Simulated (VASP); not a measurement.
Calculation: PBEsol GGA, VASP's PBE PAW potentials (set 64) (plane waves; VASP 6.6.1).

A VASP calculation is set up with these files.

File KPOINTS:
```
Automatic mesh
0
Gamma
3 2 4
0 0 0
```

**INCAR**
```
# general
SYSTEM   =  InS
PREC     =  Accurate
ENCUT    =  300   # plane-wave cut-off (eV)
LREAL    =  .FALSE.
LASPH    =  .TRUE.   # aspherical one-centre terms

# electronic loop
EDIFF    =  1E-6   # SCF stop (eV)
NELM     =  100   # most electronic steps
ALGO     =  Normal   # blocked Davidson
LMAXMIX  =  4   # l cut-off of mixed one-centre charges

# smearing
ISMEAR   =  0
SIGMA    =  0.01

# functional
GGA      =  PS   # PBEsol

# ions
IBRION   =  2
NSW      =  50
ISIF     =  3
EDIFFG   =  -0.01

# output
LWAVE    =  .FALSE.
LCHARG   =  .FALSE.
```

**POSCAR**
```
InS
1
    4.7069700000     0.0000000000     0.0000000000
    0.0000000000    10.6511500000     0.0000000000
    0.0000000000     0.0000000000     3.9549300000
In S
4 4
Direct
  0.3742500000   0.6193400000   0.5000000000
  0.6257500000   0.3806600000   0.5000000000
  0.8742500000   0.8806600000   0.0000000000
  0.1257500000   0.1193400000   0.0000000000
  0.5387100000   0.8450200000   0.5000000000
  0.4612900000   0.1549800000   0.5000000000
  0.0387100000   0.6549800000   0.0000000000
  0.9612900000   0.3450200000   0.0000000000
```

POTCAR, in this order: In_d S (PBE.64 set). Program: vasp_std.

The resulting files:

File OSZICAR:
```
...
       N       E                     dE             d eps       ncg     rms          rms(c)
DAV:   1    -0.337081201993E+02   -0.20991E-02   -0.11074E-01  1665   0.323E+00    0.415E-01
DAV:   2    -0.337065500062E+02    0.15702E-02   -0.72375E-03  1624   0.965E-01    0.118E-01
DAV:   3    -0.337063094952E+02    0.24051E-03   -0.63686E-04  1483   0.300E-01    0.663E-02
DAV:   4    -0.337062788241E+02    0.30671E-04   -0.10969E-04  1557   0.119E-01    0.368E-02
DAV:   5    -0.337062816538E+02   -0.28296E-05   -0.15997E-05  1509   0.370E-02    0.120E-02
DAV:   6    -0.337062824398E+02   -0.78602E-06   -0.20343E-06   758   0.131E-02
  17 F= -.33706282E+02 E0= -.33706282E+02  d E =-.261078E-03
       N       E                     dE             d eps       ncg     rms          rms(c)
DAV:   1    -0.337062834126E+02   -0.17588E-05   -0.27402E-05  1577   0.493E-02    0.605E-03
DAV:   2    -0.337062832061E+02    0.20648E-06   -0.14079E-06   590   0.147E-02
  18 F= -.33706283E+02 E0= -.33706283E+02  d E =-.261844E-03
       N       E                     dE             d eps       ncg     rms          rms(c)
DAV:   1    -0.337066036954E+02   -0.32028E-03   -0.28989E-02  1630   0.120E+00    0.153E-01
DAV:   2    -0.337064355565E+02    0.16814E-03   -0.11059E-03  1596   0.357E-01    0.491E-02
DAV:   3    -0.337064029000E+02    0.32656E-04   -0.79252E-05  1555   0.935E-02    0.332E-02
DAV:   4    -0.337063931063E+02    0.97937E-05   -0.15774E-05  1567   0.427E-02    0.158E-02
DAV:   5    -0.337063899334E+02    0.31729E-05   -0.24607E-06   716   0.204E-02    0.198E-03
DAV:   6    -0.337063896656E+02    0.26780E-06   -0.15297E-06   632   0.101E-02
  19 F= -.33706390E+02 E0= -.33706390E+02  d E =-.106459E-03
       N       E                     dE             d eps       ncg     rms          rms(c)
DAV:   1    -0.337066791196E+02   -0.28919E-03   -0.34122E-02  1625   0.130E+00    0.169E-01
DAV:   2    -0.337064827974E+02    0.19632E-03   -0.12988E-03  1596   0.385E-01    0.506E-02
DAV:   3    -0.337064444260E+02    0.38371E-04   -0.94256E-05  1539   0.102E-01    0.344E-02
DAV:   4    -0.337064336491E+02    0.10777E-04   -0.18284E-05  1575   0.454E-02    0.166E-02
DAV:   5    -0.337064301552E+02    0.34939E-05   -0.29419E-06   814   0.216E-02    0.226E-03
DAV:   6    -0.337064298500E+02    0.30514E-06   -0.16356E-06   706   0.977E-03
  20 F= -.33706430E+02 E0= -.33706430E+02  d E =-.146644E-03
       N       E                     dE             d eps       ncg     rms          rms(c)
DAV:   1    -0.337063717197E+02    0.58435E-04   -0.47113E-02  1308   0.100E+00    0.114E-01
DAV:   2    -0.337065498512E+02   -0.17813E-03   -0.20214E-03  1388   0.268E-01    0.274E-02
DAV:   3    -0.337065533604E+02   -0.35092E-05   -0.12167E-04  1358   0.618E-02    0.299E-02
DAV:   4    -0.337065516361E+02    0.17243E-05   -0.10398E-05  1163   0.247E-02    0.229E-02
DAV:   5    -0.337065498979E+02    0.17381E-05   -0.34359E-06   963   0.231E-02    0.703E-03
DAV:   6    -0.337065495664E+02    0.33152E-06   -0.12171E-06   613   0.979E-03
  21 F= -.33706550E+02 E0= -.33706550E+02  d E =-.119716E-03
       N       E                     dE             d eps       ncg     rms          rms(c)
DAV:   1    -0.337051254710E+02    0.14244E-02   -0.42499E-01  1308   0.304E+00    0.334E-01
DAV:   2    -0.337067199277E+02   -0.15945E-02   -0.18156E-02  1377   0.799E-01    0.836E-02
DAV:   3    -0.337067606381E+02   -0.40710E-04   -0.11417E-03  1425   0.190E-01    0.910E-02
DAV:   4    -0.337067466764E+02    0.13962E-04   -0.10100E-04  1673   0.725E-02    0.722E-02
DAV:   5    -0.337067363697E+02    0.10307E-04   -0.14593E-05  1431   0.443E-02    0.341E-02
DAV:   6    -0.337067312308E+02    0.51389E-05   -0.17389E-05  1228   0.570E-02    0.114E-02
DAV:   7    -0.337067308072E+02    0.42361E-06   -0.35932E-06   868   0.186E-02
  22 F= -.33706731E+02 E0= -.33706731E+02  d E =-.300957E-03
       N       E                     dE             d eps       ncg     rms          rms(c)
DAV:   1    -0.337068169581E+02   -0.85727E-04   -0.13003E-02  1580   0.621E-01    0.595E-02
DAV:   2    -0.337068022692E+02    0.14689E-04   -0.31508E-04  1644   0.156E-01    0.215E-02
DAV:   3    -0.337067981557E+02    0.41135E-05   -0.21501E-05  1558   0.416E-02    0.148E-02
DAV:   4    -0.337067976625E+02    0.49322E-06   -0.19425E-06   620   0.181E-02
  23 F= -.33706798E+02 E0= -.33706798E+02  d E =-.668553E-04
       N       E                     dE             d eps       ncg     rms          rms(c)
DAV:   1    -0.337070673430E+02   -0.26919E-03   -0.11592E-01  1548   0.184E+00    0.190E-01
DAV:   2    -0.337070034562E+02    0.63887E-04   -0.33388E-03  1612   0.476E-01    0.615E-02
DAV:   3    -0.337069656041E+02    0.37852E-04   -0.27734E-04  1651   0.148E-01    0.452E-02
DAV:   4    -0.337069575139E+02    0.80901E-05   -0.22172E-05  1504   0.438E-02    0.189E-02
DAV:   5    -0.337069568603E+02    0.65367E-06   -0.72758E-06  1262   0.358E-02
  24 F= -.33706957E+02 E0= -.33706957E+02  d E =-.226053E-03
       N       E                     dE             d eps       ncg     rms          rms(c)
DAV:   1    -0.337075139272E+02   -0.55641E-03   -0.46307E-01  1548   0.367E+00    0.385E-01
DAV:   2    -0.337072756636E+02    0.23826E-03   -0.13515E-02  1620   0.956E-01    0.125E-01
DAV:   3    -0.337071185535E+02    0.15711E-03   -0.10365E-03  1659   0.288E-01    0.914E-02
DAV:   4    -0.337070773201E+02    0.41233E-04   -0.91333E-05  1512   0.925E-02    0.370E-02
DAV:   5    -0.337070705837E+02    0.67364E-05   -0.28059E-05  1403   0.673E-02    0.890E-03
DAV:   6    -0.337070719243E+02   -0.13406E-05   -0.89850E-06  1150   0.288E-02    0.592E-03
DAV:   7    -0.337070722669E+02   -0.34261E-06   -0.21501E-07   600   0.583E-03
  25 F= -.33707072E+02 E0= -.33707072E+02  d E =-.341460E-03
       N       E                     dE             d eps       ncg     rms          rms(c)
DAV:   1    -0.337069083676E+02    0.16356E-03   -0.64844E-02  1188   0.112E+00    0.107E-01
DAV:   2    -0.337071617526E+02   -0.25339E-03   -0.29476E-03  1628   0.370E-01    0.450E-02
DAV:   3    -0.337071464113E+02    0.15341E-04   -0.34774E-05  1457   0.559E-02    0.344E-02
DAV:   4    -0.337071370201E+02    0.93912E-05   -0.17962E-05  1507   0.485E-02    0.145E-02
DAV:   5    -0.337071361977E+02    0.82233E-06   -0.55174E-06  1048   0.156E-02
  26 F= -.33707136E+02 E0= -.33707136E+02  d E =-.639308E-04
       N       E                     dE             d eps       ncg     rms          rms(c)
DAV:   1    -0.337051708984E+02    0.19661E-02   -0.58481E-01  1196   0.337E+00    0.321E-01
DAV:   2    -0.337074602260E+02   -0.22893E-02   -0.26656E-02  1623   0.109E+00    0.136E-01
DAV:   3    -0.337073194914E+02    0.14073E-03   -0.31360E-04  1470   0.164E-01    0.104E-01
DAV:   4    -0.337072328707E+02    0.86621E-04   -0.16160E-04  1494   0.146E-01    0.424E-02
DAV:   5    -0.337072284630E+02    0.44077E-05   -0.52021E-05  1257   0.477E-02    0.193E-02
DAV:   6    -0.337072288981E+02   -0.43510E-06   -0.39751E-06  1031   0.179E-02
  27 F= -.33707229E+02 E0= -.33707229E+02  d E =-.156631E-03
       N       E                     dE             d eps       ncg     rms          rms(c)
DAV:   1    -0.337067369295E+02    0.49153E-03   -0.14182E-01  1188   0.165E+00    0.152E-01
DAV:   2    -0.337072888019E+02   -0.55187E-03   -0.64626E-03  1623   0.545E-01    0.715E-02
DAV:   3    -0.337072544431E+02    0.34359E-04   -0.75477E-05  1462   0.800E-02    0.556E-02
DAV:   4    -0.337072315599E+02    0.22883E-04   -0.42415E-05  1494   0.759E-02    0.224E-02
DAV:   5    -0.337072301417E+02    0.14182E-05   -0.13990E-05  1210   0.245E-02    0.926E-03
DAV:   6    -0.337072303207E+02   -0.17896E-06   -0.88514E-07   600   0.951E-03
  28 F= -.33707230E+02 E0= -.33707230E+02  d E =-.158054E-03
```

**OUTCAR**
```
------------------------ aborting loop because EDIFF is reached ----------------------------------------
  FORCE on cell =-STRESS in cart. coord.  units (eV):
  Direction    XX          YY          ZZ          XY          YZ          ZX
  --------------------------------------------------------------------------------------
  Total        0.0651785      0.0687567      0.0036538      0.0000000      0.0000000      0.0000000
  in kB        0.5760361      0.6076594      0.0322916      0.0000000      0.0000000      0.0000000
  external PRESSURE =       0.4053291 kB  Pullay stress =       0.0000000 kB
  volume of cell :      181.29
      direct lattice vectors                 reciprocal lattice vectors
     4.298546872 -0.000000000  0.000000000     0.232636756 -0.000000000  0.000000000
     0.000000000 10.688497329  0.000000000     0.000000000  0.093558521  0.000000000
     0.000000000  0.000000000  3.945725690     0.000000000  0.000000000  0.253438804
  FREE ENERGIE OF THE ION-ELECTRON SYSTEM (eV)
  ---------------------------------------------------
  free  energy   TOTEN  =       -33.7072303207 eV

  energy  without entropy=      -33.7072303207  energy(sigma->0) =      -33.70723032

 reached required accuracy - stopping structural energy minimisation
```
(Selected blocks of OUTCAR.)

### CONTCAR
```
InS
   1.00000000000000
     4.2985468723982736   -0.0000000000000000    0.0000000000000000
     0.0000000000000000   10.6884973293550161    0.0000000000000000
     0.0000000000000000    0.0000000000000000    3.9457256896835964
  In              S
     4     4
Direct
     0.3832328867231495    0.6206080323757212    0.5000000000000000
     0.6167671132768504    0.3793919676242790    0.5000000000000000
     0.8832328867231496    0.8793919676242788    0.0000000000000000
     0.1167671132768504    0.1206080323757211    0.0000000000000000
     0.5027033397983188    0.8507872171357643    0.5000000000000000
     0.4972966602016811    0.1492127828642356    0.5000000000000000
     0.0027033397983189    0.6492127828642357    0.0000000000000000
     0.9972966602016811    0.3507872171357645    0.0000000000000000
```

**OUTCAR**
```
 val. band max:        5.9376327359   @ k =   0.3333   0.0000   0.0000

 cond. band min:       7.0828627847   @ k =   0.0000   0.0000   0.0000


 Fermi energy:         6.0228196804

 k-point     1 :       0.0000    0.0000    0.0000
  band No.  band energies     occupation
      1      -8.7331      2.00000
      2      -8.6369      2.00000
      3      -8.4728      2.00000
      4      -8.2770      2.00000
      5      -8.2723      2.00000
      6      -8.2539      2.00000
      7      -8.2285      2.00000
      8      -8.1987      2.00000
      9      -8.1945      2.00000
     10      -8.1941      2.00000
     11      -8.1682      2.00000
     12      -8.1587      2.00000
     13      -8.1428      2.00000
     14      -8.1334      2.00000
     15      -8.1288      2.00000
     16      -8.0293      2.00000
     17      -7.9976      2.00000
     18      -7.9555      2.00000
     19      -7.9381      2.00000
     20      -7.8665      2.00000
     21      -7.6552      2.00000
     22      -7.2571      2.00000
     23      -5.9691      2.00000
     24      -5.2305      2.00000
     25       0.0324      2.00000
     26       1.0783      2.00000
     27       1.4057      2.00000
     28       2.2553      2.00000
     29       2.8376      2.00000
     30       2.8786      2.00000
     31       2.9983      2.00000
     32       3.3033      2.00000
     33       3.3131      2.00000
     34       3.6997      2.00000
     35       4.0650      2.00000
     36       4.5844      2.00000
     37       4.6279      2.00000
     38       5.1577      2.00000
     39       7.0829      0.00000
     40       8.3383      0.00000
     41       8.8472      0.00000
     42       9.1969      0.00000
     43       9.8709      0.00000
     44      10.3118      0.00000
     45      10.9362      0.00000

 k-point     2 :       0.3333    0.0000    0.0000
  band No.  band energies     occupation
      1      -8.6543      2.00000
      2      -8.5471      2.00000
      3      -8.5231      2.00000
...
```

At this cut-off the stress carries a Pulay error, which pulls relaxed volumes low. Energy and stress use the plane-wave basis of the starting cell. Unless said otherwise, spin-orbit coupling is left out, though it shifts the bands of the heavy elements here.

The structure comes from a computed database's InS entry (Pnnm); how it stands against other phases isn't given here. This run relaxes it. Symmetry was kept, so distortions that lower it aren't found. The k-mesh is coarse (spacing up to 0.49 per Å, 2π included), so the numbers may not be converged in it. The run is one of a series of settings (EDIFFG = -0.01, IBRION = 2, ISIF = 3, NSW = 50 against the base run), some of them coarse on purpose.
